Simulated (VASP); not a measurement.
# MnNbAsPt5F3 (an interface model) in VASP: single point with PBE

Aim: the single point of MnNbAsPt5F3 (an interface model) with PBE.

Everything below comes from runs of VASP 6.6.1. Logs are shortened: lines on timing, memory, paths and dates and some standing lists are left out, and cuts for length are marked.

### 1 The crystal as given

The cell holds a interface, 11 atoms: a = 3.893 Å, b = 3.871 Å, c = 11.402 Å, α = 90.36°, β = 90.45°, γ = 89.44°.

The cell was built by a generator and needn't be a form met in nature.

### 2 Single point, PBE

Input file INCAR:

```
  PREC = Accurate
  ENCUT = 520
  EDIFF = 1E-6
  ISMEAR = -1
  SIGMA = 0.0251
  LREAL = False
  LASPH = True
  NELM = 100
  ALGO = Fast
  ISIF = 2
  LWAVE = False
  LCHARG = False
  GGA = PE
  NBANDS = 62
```

Input file KPOINTS:

```
Automatic mesh
0
Gamma
  5 5 2
  0 0 0.5
```

Input file POSCAR:

```
MnNbAsPt5F3
1.0
   -3.8925020000      0.0188650000      0.0150630000
   -0.0188650000      3.8712610000      0.0119870000
    0.0443520000     -0.0352960000    -11.4014010000
Pt As Mn Nb F
5 1 1 1 3
Direct
    0.5951770000      0.5080650000      0.9014030000
    0.0869090000      0.0758310000      0.9222180000
    0.5752670000      0.5225620000      0.6380590000
    0.0690830000      0.1114780000      0.6358470000
    0.0985050000      0.5709010000      0.4591810000
    0.0644190000      0.5620800000      0.7731670000
    0.5384340000      0.0395980000      0.4701470000
    0.1414120000      0.9341810000      0.1284660000
    0.1568730000      0.4236340000      0.1172760000
    0.5984090000      0.9108690000      0.1270930000
    0.1443430000      0.8632940000      0.2935960000
```

Potentials or basis: VASP PAW PBE potentials, release 64 (Pt, As, Mn_pv, Nb_sv, F).

The run is started by

```sh
$ cat potpaw_PBE.64/Pt/POTCAR potpaw_PBE.64/As/POTCAR potpaw_PBE.64/Mn_pv/POTCAR potpaw_PBE.64/Nb_sv/POTCAR potpaw_PBE.64/F/POTCAR > POTCAR
$ mpirun -np 1 vasp_std > vasp.out
```

OUTCAR:

```text
PREC = Accurate
   ENCUT = 520
   EDIFF = 1E-6
   ISMEAR = -1
   LREAL = False
   LASPH = True
   NELM = 100
   ISIF = 2
   GGA = PE

 ion  position               nearest neighbor table
   1  0.595  0.508  0.901-   6 2.36   6 2.53   2 2.54   2 2.62   2 2.94   2 2.95   3 3.00
   2  0.087  0.076  0.922-   8 2.43   1 2.54   6 2.54   9 2.61   6 2.61   1 2.62   1 2.94   1 2.95
                             4 3.27
   3  0.575  0.523  0.638-   6 2.45   4 2.48   6 2.53   4 2.54   7 2.67   5 2.75   7 2.78   5 2.90
                             4 3.00   4 3.00   1 3.00
   4  0.069  0.111  0.636-   6 2.34   3 2.48   3 2.54   6 2.65   7 2.65   5 2.70   7 2.80   5 2.90
                             3 3.00   3 3.00   2 3.27
   5  0.099  0.571  0.459-  11 2.22   7 2.51   7 2.67   4 2.70   3 2.75   7 2.83   4 2.90   3 2.90
                             7 3.02
   6  0.064  0.562  0.773-   4 2.34   1 2.36   3 2.45   3 2.53   1 2.53   2 2.54   2 2.61   4 2.65

   7  0.538  0.040  0.470-   5 2.51   4 2.65   5 2.67   3 2.67   3 2.78   4 2.80   5 2.83   5 3.02

   8  0.141  0.934  0.128-  10 1.78   9 1.90  11 1.90   9 1.98  10 2.12   2 2.43
   9  0.157  0.424  0.117-   8 1.90   8 1.98   2 2.61
  10  0.598  0.911  0.127-   8 1.78   8 2.12
  11  0.144  0.863  0.294-   8 1.90   5 2.22

  LATTYP: Found a triclinic cell.
 ALAT       =     3.8925768589
 B/A-ratio  =     1.4034795038
 C/A-ratio  =     2.9290473412
 COS(alpha) =     0.0011382559
 COS(beta)  =     0.0077745538
 COS(gamma) =     0.7056190740

  Lattice vectors:

 A1 = (  -3.8925020000,   0.0188650000,   0.0150630000)
 A2 = (  -3.8736370000,  -3.8523960000,   0.0030760000)
 A3 = (  -0.0443520000,   0.0352960000,  11.4014010000)

Analysis of symmetry for initial positions (statically):
=====================================================================
 Subroutine PRICEL returns:
 Original cell was already a primitive cell.

 Routine SETGRP: Setting up the symmetry group for a
 triclinic supercell.

 Subroutine GETGRP returns: Found  1 space group operations
 (whereof  1 operations were pure point group operations)
 out of a pool of  2 trial point group operations.

The static configuration has the point symmetry C_1 .

Analysis of symmetry for dynamics (positions and initial velocities):
=====================================================================
 Subroutine PRICEL returns:
 Original cell was already a primitive cell.

 Routine SETGRP: Setting up the symmetry group for a
 triclinic supercell.

 Subroutine GETGRP returns: Found  1 space group operations
 (whereof  1 operations were pure point group operations)
 out of a pool of  2 trial point group operations.

The dynamic configuration has the point symmetry C_1 .

 Subroutine INISYM returns: Found  1 space group operations
 (whereof  1 operations are pure point group operations),
 and found     1 'primitive' translations

----------------------------------------------------------------------------------------

                                     Primitive cell

  volume of cell :     171.7982

  direct lattice vectors                    reciprocal lattice vectors
    -3.892502000  0.018865000  0.015063000    -0.256914076 -0.001248883 -0.000995542
    -0.018865000  3.871261000  0.011987000     0.001248883  0.258322311 -0.000794846
     0.044352000 -0.035296000-11.401401000    -0.000338110  0.000269940 -0.087710670

  length of vectors
     3.892576859  3.871325523 11.401541899     0.256919041  0.258326553  0.087711737

  position of ions in fractional coordinates (direct lattice)
     0.595177000  0.508065000  0.901403000
     0.086909000  0.075831000  0.922218000
     0.575267000  0.522562000  0.638059000
     0.069083000  0.111478000  0.635847000
     0.098505000  0.570901000  0.459181000
     0.064419000  0.562080000  0.773167000
     0.538434000  0.039598000  0.470147000
     0.141412000  0.934181000  0.128466000
     0.156873000  0.423634000  0.117276000
     0.598409000  0.910869000  0.127093000
     0.144343000  0.863294000  0.293596000

  ion indices of the primitive-cell ions
   primitive index   ion index
                 1           1
                 2           2
                 3           3
                 4           4
                 5           5
                 6           6
                 7           7
                 8           8
                 9           9
                10          10
                11          11

----------------------------------------------------------------------------------------

 KPOINTS: Automatic mesh

Automatic generation of k-mesh.
 Grid dimensions read from file:
 generate k-points for:    5    5    2

 Generating k-lattice:

  Cartesian coordinates                     Fractional coordinates (reciprocal lattice)
    -0.051382815 -0.000249777 -0.000199108     0.200000000  0.000000000  0.000000000
     0.000249777  0.051664462 -0.000158969     0.000000000  0.200000000  0.000000000
    -0.000169055  0.000134970 -0.043855335     0.000000000  0.000000000  0.500000000

  Length of vectors
     0.051383808  0.051665311  0.043855869

  Shift w.r.t. Gamma in fractional coordinates (k-lattice)
     0.000000000  0.000000000  0.500000000

 Subroutine IBZKPT returns following result:
 ===========================================

 Found     25 irreducible k-points:

 Following reciprocal coordinates:
            Coordinates               Weight
  0.000000  0.000000  0.250000      2.000000
  0.200000 -0.000000  0.250000      2.000000
  0.400000 -0.000000  0.250000      2.000000
 -0.400000  0.000000  0.250000      2.000000
 -0.200000 -0.000000  0.250000      2.000000
  0.000000  0.200000  0.250000      2.000000
[... 16 lines left out ...]
  0.400000 -0.200000  0.250000      2.000000
 -0.400000 -0.200000  0.250000      2.000000
   k-points           NKPTS =     25   k-points in BZ     NKDIM =     25   number of bands    NBANDS=     62
   number of dos      NEDOS =    301   number of ions     NIONS =     11
   total plane-waves  NPLWV =  81000
   dimension x,y,z NGX =    30 NGY =   30 NGZ =   90
   dimension x,y,z NGXF=    60 NGYF=   60 NGZF=  180
   ions per type =               5   1   1   1   3
   NGX,Y,Z   is equivalent  to a cutoff of  12.81, 12.88, 13.12 a.u.
   NGXF,Y,Z  is equivalent  to a cutoff of  25.63, 25.77, 26.25 a.u.
 SYSTEM =  unknown system
   PREC   = accura    normal or accurate (medium, high low for compatibility)
   ISTART =      0    job   : 0-new  1-cont  2-samecut
   ICHARG =      2    charge: 1-file 2-atom 10-const
   ISPIN  =      1    spin polarized calculation?
   LNONCOLLINEAR =      F non collinear calculations
   LSORBIT =      F    spin-orbit coupling
   LASPH  =      T    aspherical Exc in radial PAW
   ENCUT  =  520.0 eV  38.22 Ry    6.18 a.u.   7.24  7.20 21.20*2*pi/ulx,y,z
   NELM   =    100;   NELMIN=  2; NELMDL= -5     # of ELM steps
   EDIFF  = 0.1E-05   stopping-criterion for ELM
   LREAL  =      F    real-space projection
   EDIFFG = 0.1E-04   stopping-criterion for IOM
   NSW    =      0    number of steps for IOM
   IBRION =     -1    ionic relax: 0-MD 1-quasi-New 2-CG
   NFREE  =      0    steps in history (QN), initial steepest desc. (CG)
   ISIF   =      2    stress and relaxation
   ISYM   =      2    0-nonsym 1-usesym 2-fastsym
   POTIM  = 0.5000    time-step for ionic-motion
   TEBEG  =    0.0;   TEEND  =   0.0 temperature during run
   PSTRESS=    0.0 pullay stress
   NELECT =     102.0000    total number of electrons
   NUPDOWN=      -1.0000    fix difference up-down
   EMIN   =  10.00;   EMAX   =-10.00  energy-range for DOS
   EFERMI =   0.00;   METHOD = LEGACY
   ISMEAR =    -1;   SIGMA  =   0.03  broadening in eV -4-tet -1-fermi 0-gaus
   EFERMI_NEDOS =   21; number of points for ismear=-14 and -15
   IALGO  =     68    algorithm
   IMIX   =      4    mixing-type and parameters
     AMIX     =   0.40;   BMIX     =  1.00
     AMIX_MAG =   1.60;   BMIX_MAG =  1.00
  volume/ion in A,a.u.               =      15.62       105.40
  Fermi-wavevector in a.u.,A,eV,Ry     =   1.375948  2.600165 25.758997  1.893233
  Thomas-Fermi vector in A             =   2.501237
   LORBIT       =      0    0 simple, 1 ext, 2 COOP (PROOUT), +10 PAW based schemes
   GGA     = PE    functional components
   LHFCALC =     F    Hartree Fock is set to
   AEXX    =    0.0000 exact exchange contribution
   IVDW    =     0    specifies the selected vdW correction
   LEPSILON=     F    determine dielectric tensor
   LRPA    =     F    only Hartree local field effects (RPA)
 non-spin polarized calculation
 RMM-DIIS sequential band-by-band and
  energy-cutoff  :      520.00
  volume of cell :      171.80
 maximum number of plane-waves:      4645
 NGX is ok and might be reduce to    30
   NGX = 15   NGY = 15   NGZ = 43

 number of electron     102.0000017 magnetization

 Free energy of the ion-electron system (eV)
  ---------------------------------------------------
  ext. energy  EPLUGINS =         0.00000000
  ---------------------------------------------------
  free energy    TOTEN  =       -64.15349350 eV

  energy without entropy =      -64.12292242  energy(sigma->0) =      -64.13820796

 E-fermi :   7.9597     XC(G=0): -11.4155

 val. band max:        7.9505940124   @ k =   0.0000   0.2000   0.2500
 cond. band min:       7.9598390835   @ k =  -0.2000  -0.0000   0.2500
 fundamental gap:      0.0092450712
 Fermi energy:         7.9597044933

 k-point     1 :       0.0000    0.0000    0.2500
  band No.  band energies     occupation
      1     -49.3770      2.00000
      2     -40.0062      2.00000
      3     -39.9427      2.00000
      4     -39.8954      2.00000
      5     -26.0569      2.00000
      6     -25.7713      2.00000
[... 54 lines left out ...]
     61      10.8718      0.00000
     62      11.5436      0.00000

 k-point     2 :       0.2000   -0.0000    0.2500
  band No.  band energies     occupation
      1     -49.3747      2.00000
      2     -40.0063      2.00000
      3     -39.9436      2.00000
      4     -39.8954      2.00000
      5     -26.2452      2.00000
      6     -25.7686      2.00000
[... 54 lines left out ...]
     61      11.1934      0.00000
     62      11.9709      0.00000

 k-point     3 :       0.4000   -0.0000    0.2500
  band No.  band energies     occupation
      1     -49.3709      2.00000
      2     -40.0066      2.00000
      3     -39.9450      2.00000
      4     -39.8954      2.00000
      5     -26.5186      2.00000
      6     -25.7643      2.00000
[... 1354 lines left out ...]
     61      11.5268      0.00000
     62      12.4649      0.00000

 k-point    24 :      -0.4000   -0.2000    0.2500
  band No.  band energies     occupation
      1     -49.3684      2.00000
      2     -40.0070      2.00000
      3     -39.9446      2.00000
      4     -39.8955      2.00000
      5     -26.5158      2.00000
      6     -25.9514      2.00000
[... 54 lines left out ...]
     61      11.5094      0.00000
     62      12.3453      0.00000

 [... further k-points ...]
[... 5 lines left out ...]
  --------------------------------------------------------------------------------------
  -------------------------------------------------------------------------------------
  Total       20.9553124     16.1317622     19.9810136      1.0991909     -1.1845397     -0.8516221
  in kB      195.4276958    150.4436234    186.3414570     10.2509736    -11.0469294     -7.9421647
  external PRESSURE =     177.4042587 kB  Pullay stress =       0.0000000 kB

 VOLUME and BASIS-vectors are now :
 -----------------------------------------------------------------------------
  energy-cutoff  :      520.00
  volume of cell :      171.80
      direct lattice vectors                 reciprocal lattice vectors
    -3.892502000  0.018865000  0.015063000    -0.256914076 -0.001248883 -0.000995542
    -0.018865000  3.871261000  0.011987000     0.001248883  0.258322311 -0.000794846
     0.044352000 -0.035296000-11.401401000    -0.000338110  0.000269940 -0.087710670

 POSITION                                       TOTAL-FORCE (eV/Angst)
 -----------------------------------------------------------------------------------
     -2.28633      1.94626    -10.26220         1.227625      1.901993     -0.465523
     -0.29882      0.26265    -10.51236        -0.329197     -3.480465      1.083300
     -2.22079      2.01131     -7.25984         0.713948      3.113478      1.418632
     -0.24281      0.41042     -7.24717        -0.451881     -4.718181      1.551569
     -0.37384      2.19576     -5.22698         0.555070     -0.787420     -1.215730
     -0.22706      2.14988     -8.80748        -0.982081      2.251600     -0.664632
     -2.07575      0.14686     -5.35175        -0.424320      0.248608     -0.986205
     -0.56237      3.61459     -1.45136         4.636194     -1.170713      3.332007
     -0.61342      1.63882     -1.32967         0.215922      1.889768     -2.167819
     -2.34085      3.53301     -1.42911        -5.329154      0.225855     -1.393929
     -0.56512      3.33440     -3.33488         0.167874      0.525477     -0.491671
 -----------------------------------------------------------------------------------
    total drift:                               -0.003246      0.000812      0.001418

  FREE ENERGIE OF THE ION-ELECTRON SYSTEM (eV)
  ---------------------------------------------------
  free  energy   TOTEN  =       -64.1534935004 eV

  energy  without entropy=      -64.1229224164  energy(sigma->0) =      -64.13820796
```

Wall time 13 min (1 thread of Intel Xeon Platinum 8488C (Sapphire Rapids), shared host); peak memory 0.44 GiB.

Results:

```yaml
Free_energy: -64.1535 eV
Pressure: 17.7 GPa
Largest_force: 5.828 eV/Å
Band_gap_on_the_k_mesh: none (metal or under the smearing width)
```

Forces on the atoms (eV/Å):
```
Pt   1.228  1.902 -0.466
Pt  -0.329 -3.480  1.083
Pt   0.714  3.113  1.419
Pt  -0.452 -4.718  1.552
Pt   0.555 -0.787 -1.216
As  -0.982  2.252 -0.665
Mn  -0.424  0.249 -0.986
Nb   4.636 -1.171  3.332
F    0.216  1.890 -2.168
F   -5.329  0.226 -1.394
F    0.168  0.525 -0.492
```

Stress tensor (GPa, compression positive):
```
19.54  1.03 -0.79
 1.03 15.04 -1.10
-0.79 -1.10 18.63
```

Levels at points of the mesh, in eV from the Fermi level:
```csv
k point,band 48,band 49,band 50,band 51,band 52,band 53,band 54,band 55
"(0.00, 0.00, 0.25)",-0.22,-0.15,0.02,0.15,0.20,0.26,0.34,0.42
```

Caveat: so large a pressure means that the cell lies far from this level's equilibrium, or that cutoff or potentials fall short; the run has no spin polarisation; semilocal functionals often make such compounds metallic where correlation or magnetic order opens a gap, which also shifts bond lengths.
